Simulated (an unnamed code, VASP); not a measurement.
# CSeO: VASP beside the unnamed code

Wanted: the spread between two codes on one cell, functional and k mesh. The cell is invented: As first built, before any earlier steps moved the atoms (in the runner's words): it takes the CSO structure with some of its atoms replaced by other elements, volume scaled by an estimate. It may not be a known or stable phase. The cell is taken from a series of VASP runs on this material, whose earlier steps may have relaxed, scaled or displaced it; both programs get it as it stands. Other levels of theory on this material are compared in a session of their own.

Method: plane waves, with VASP 6.6.1 beside it; dielectric response at LDA, in the unnamed code.

## Step 1: Starting point

Symmetry: Cm, No. 8, monoclinic system. The conventional cell has a = 5.154 Å, b = 5.957 Å, c = 3.952 Å, α = 90.00°, β = 103.13°, γ = 90.00°. Se has 1 C at 1.70 Å nearest. O has 1 C at 1.17 Å nearest. Nearest to C lie 1 O at 1.17 Å and 1 Se at 1.70 Å. As first built, before any earlier steps moved the atoms (in the runner's words): sites of the CSO structure (space group 8) filled with other elements, volume scaled by an estimate. Farther neighbours and most contacts between anions are not listed.

## Step 2: unnamed code: dielectric response, LDA

The unnamed code runs on its default PAW (the set named soft_2) files.

The response to a field tests empty states and converges slowly with the mesh.

File input.yaml:

```yaml
crystal:
  lattice:
    - [2.57698897, -2.97859232, 0.0]
    - [2.57698897, 2.97859232, 0.0]
    - [-0.89752144, 0.0, 3.84880575]
  atoms:
    - { symbol: Se, position: [0.291347856, 0.291347856, 0.958394358] }
    - { symbol: O, position: [0.7903195, 0.7903195, 0.460476085] }
    - { symbol: C, position: [0.587099741, 0.587099741, 0.255777557] }
hamiltonian:
  xc: lda
  pseudopotentials: { kind: paw }
kpoints:
  mp_grid: { grid: [8, 8, 8] }
scf:
  occupations: { method: fixed }
dielectric:
  method: response
```

Run with:

```
> dft run input.yaml --threads 2 --pin off --max-ram 4608MiB --backend cpu --events-out ev --progress --plain --runs-dir out
```

Numbers of over 12 decimals in the logs are rounded to 6 here.

The program printed:

```text
Engine: dft, aarch64-unknown-linux-gnu
Pseudopotentials: kind: paw
Pseudopotential: Se, paw, valence charge 16, recommended cutoff 420 eV (normal), Se.paw
Pseudopotential: O, paw, valence charge 6, recommended cutoff 420 eV (normal), O.paw
Pseudopotential: C, paw, valence charge 4, recommended cutoff 420 eV (normal), C.paw
Functional definition: SPW92
  exchange = slater_x
  correlation = pw_c
Crystal: 3 atoms, lattice volume = 59.085 Å³
Basis set: ecut = 420 eV, 1153 PW (Γ), exchange–correlation on 54×54×54 points (8 copies of the dense FFT grid, shifted against one another)
Bands: 17, of which v1, the nominal top of the filled ones, is band 13 counted from 1 (12 counted from 0)
Symmetry: 2 space group operations
k-points: 260 of 512 (irreducible under 1 space group operation, time reversal used)
Non-local potential: Se, projectors of the file, l = 0: 2, l = 1: 2, l = 2: 3, l = 3: 1
Non-local potential: O, projectors of the file, l = 0: 2, l = 1: 2, l = 2: 1
Non-local potential: C, projectors of the file, l = 0: 2, l = 1: 2, l = 2: 1
PAW form: soft (Blöchl's): semilocal exchange-correlation on the pseudo side does not see the compensation charge
PAW frozen core: Se, regenerated for the run's functional, and the local potential with it (the file was generated under x = pbe(κ = 0.804, μ = 0.219515), c = pbe(β = 0.066725))
PAW frozen core: O, regenerated for the run's functional, and the local potential with it (the file was generated under x = pbe(κ = 0.804, μ = 0.219515), c = pbe(β = 0.066725))
PAW frozen core: C, regenerated for the run's functional, and the local potential with it (the file was generated under x = pbe(κ = 0.804, μ = 0.219515), c = pbe(β = 0.066725))
PAW one-centre angular grid: Se, 590 points (default); XC on 64 Gauss nodes
PAW one-centre angular grid: O, 110 points (default); XC on 64 Gauss nodes
PAW one-centre angular grid: C, 110 points (default); XC on 64 Gauss nodes
Initial density: superposition of atomic densities (neutral atoms: chi_scale 0, normalization atom), corrected by the library's trained network
Initial wavefunctions: pseudopotential atomic-orbital guess
Functional: x = slater, c = lda
SCF iter   1: F=—  HF=-6179.479570 eV  |F-HF|=—  |Δ(HF+E_count)|=         —  Δρ=1.17e-2  dr2=1.00e-1  ethr=1.77e-3  ⟨swp⟩=5.0  Hψ=20294  notcnv=0  defer=462
preconditioner: auto → none  [insulator: Δε(μ)=3.486 eV  Ē_g=11.133 eV  n_scr=12 (ndim 8)  ℏωp=18.1 eV  f_vac=0.099  ε∞_Penn≈3.6]
SCF iter   2: F=—  HF=-6179.478982 eV  |F-HF|=—  |Δ(HF+E_count)|=   5.88e-4  Δρ=1.13e-2  dr2=9.98e-2  ethr=3.85e-4  ⟨swp⟩=2.5  Hψ=8878  notcnv=0  defer=520
SCF iter   3: F=—  HF=-6179.457463 eV  |F-HF|=—  |Δ(HF+E_count)|=   2.15e-2  Δρ=2.39e-3  dr2=1.90e-3  ethr=3.84e-4  ⟨swp⟩=2.1  Hψ=6041  notcnv=0  defer=520
SCF iter   4: F=—  HF=-6179.457114 eV  |F-HF|=—  |Δ(HF+E_count)|=   3.49e-4  Δρ=1.09e-3  dr2=5.95e-4  ethr=7.31e-6  ⟨swp⟩=2.0  Hψ=8600  notcnv=0  defer=520
SCF iter   5: F=—  HF=-6179.456982 eV  |F-HF|=—  |Δ(HF+E_count)|=   1.32e-4  Δρ=2.93e-4  dr2=3.96e-5  ethr=2.29e-6  ⟨swp⟩=2.0  Hψ=7020  notcnv=0  defer=470
SCF iter   6: F=—  HF=-6179.456974 eV  |F-HF|=—  |Δ(HF+E_count)|=   7.79e-6  Δρ=5.72e-5  dr2=9.63e-7  ethr=1.52e-7  ⟨swp⟩=2.6  Hψ=6353  notcnv=0  defer=82
SCF iter   7: F=—  HF=-6179.456974 eV  |F-HF|=—  |Δ(HF+E_count)|=   1.61e-7  Δρ=1.53e-5  dr2=5.10e-8  ethr=3.70e-9  ⟨swp⟩=2.7  Hψ=7312  notcnv=0
SCF iter   8: F=—  HF=-6179.456974 eV  |F-HF|=—  |Δ(HF+E_count)|=   3.20e-9  Δρ=1.97e-6  dr2=7.84e-10  ethr=1.96e-10  ⟨swp⟩=3.0  Hψ=8029  notcnv=0
SCF iter   9: F=-6179.456974 eV  HF=-6179.456974 eV  |F-HF|=0.00e0  |Δ(HF+E_count)|=  1.93e-10  Δρ=2.64e-7  dr2=1.56e-11  ethr=1.00e-12  ⟨swp⟩=4.4  Hψ=16907  notcnv=0
SCF 1 converged in 9 iterations: F = -6179.456974 eV  dr2 = 1.56e-11
  greatest PAW one-centre occupation: 1.000 electrons in one spin orbital (limit 2), on the Se atom at site 0 (counted from 0), in its partial waves of l = 2
NSCF: frozen V_eff on 4 k-points
DFPT response loops at Γ: preconditioner auto → none (the input reference at scf.mixing.eps_inf says where Resta's filter doesn't serve); β = 0.50; Broyden in place of MSR1
SCF converged after 9 iterations
Free energy (F): -6179.456974 eV
Harris-Foulkes:  -6179.456974 eV  (|F-HF|=0.00e0)
Internal energy: -6179.456974 eV  (E = F + TS)
E sigma→0 (E₀):  -6179.456974 eV
Fermi energy:    2.294775 eV
--- Per-component energies (eV) ---
  E_band       = -528.051780
  E_kinetic    = 375.983530
  E_local      = -3418.749309  (includes V_loc(G=0)·N_el)
  E_nonlocal   = -508.659023
  E_hartree    = 1549.624782
  E_xc         = -218.964283
  E_vxc        = -244.667120  (∫ρ·V_xc dr)
  E_paw        = -2066.065773  (= ΣΔE_a)
  E_vpaw       = 168.788709  (= ΣTr[D̂ρ^β])
  E_aug_tail   = 0.001819  (compensation charges beyond the density's cutoff)
  E_ewald      = -1895.005834
  E_core_change = 2.377116  (= ΣΔE_core)
  E_smearing   = -0.000000  (= −TS)
  E_closure    = 0.000000  (closes the sum)
  Σ components = -6179.456974   (vs F -6179.456974, Δ=0.00e0)
--- Band table (eV; the first three rows and the last of 260) ---
  k-point 0: bands = [... 9 lower, -2.7531, -2.0581, 2.0081, 2.0127, 5.7274, 5.7477, 6.8764, 10.1963]
  k-point 1: bands = [... 9 lower, -2.7550, -2.1946, 1.8053, 2.0524, 5.7894, 5.8979, 7.2921, 10.1846]
  k-point 2: bands = [... 9 lower, -2.7606, -2.5069, 1.4147, 2.1504, 5.8930, 6.3168, 8.2216, 10.1971]
  k-point 259: bands = [... 9 lower, -3.3317, -3.3008, 0.7481, 0.7673, 7.2221, 7.2278, 8.2593, 11.2456]
--- Dielectric response (ions clamped): 3 representative field directions + reference, on 260 of 512 k-points (Σ response iterations 27) ---
  k mesh reduced under 1 symmetry operation, with k and −k counted as one. Each operation leaves every solved perturbation unchanged. A smaller set is not considered because the run solves the response to a homogeneous field
  ε∞ (high-frequency dielectric tensor):
        3.734988    -0.000000     0.881043
       -0.000000     2.771891    -0.000000
        0.881043    -0.000000     3.564730
  Born effective charges Z* (e; rows j = field, columns β = displacement):
    site 0:
        -0.25450    0.00000   -0.38290
         0.00000    0.16961    0.00000
        -0.38697    0.00000   -0.18053
    site 1:
        -1.85762    0.00000   -1.46024
         0.00000   -0.25616    0.00000
        -1.45811    0.00000   -1.58361
    site 2:
         2.11212   -0.00000    1.84313
        -0.00000    0.08655   -0.00000
         1.84507   -0.00000    1.76414
  Z* charge neutrality: 9.578e-6 e pre-enforcement
  k-mesh period / interband length: 31.5 Å / 1.57 Å = 20.09 at k = (0.0000, 0.0000, 0.0000), direct gap 3.715 eV — 14 or more, which is no proof of convergence
```

Elapsed: 90 s, on 2 threads of Arm Neoverse V2, shared host; peak memory 1.2 GiB; 3 min of CPU time.

[end of part 1 of 2]

[Lines on the potential files, build, host, timing and source positions are cut from VASP's logs without a mark.]

[Logs are printed without paths, hosts, clocks, repeated set-up lines and the standing remarks that a program may print on its own settings, such as how far it seeks lower states.]

[Hosts, paths, dates, database ids (printed as entryN), source tags and the programs' standing remarks are cut or masked in the printed files.]
